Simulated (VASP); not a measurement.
CdSe (zinc blende): the PBEsol highest Γ mode (no LO-TO splitting) against the volume, with the cell scaled uniformly; the scaling starts from 28.086 Å³/atom, which is close to PBEsol's own equilibrium but slightly below it. VASP (PAW), 400 eV cut-off, 12×12×12 Γ-centred mesh, Gaussian smearing of 0.010 eV, potentials Cd Se.  Fit ln ω as a straight line in ln V.

| V (Å³/atom) | ln(ω/cm⁻¹) |
|---|---|
| 24.715 | 5.3532 |
| 25.558 | 5.2983 |
| 26.401 | 5.2453 |
| 27.243 | 5.1891 |
| 28.086 | 5.1338 |
| 28.928 | 5.0774 |

### Question
Fit the rows as the text says and predict the value at 29.771.

### Answer
The slope is -1.75, a mode Grüneisen parameter of 1.75. The line misses the rows by up to 0.0040 and gives 5.0311 at 29.771. The run gave 5.0251, -0.0060 from the line.

Left out are failed runs and those whose mesh is unfit for this quantity.

The compound is CdSe in the zinc blende structure, whereas wurtzite is the usual form.
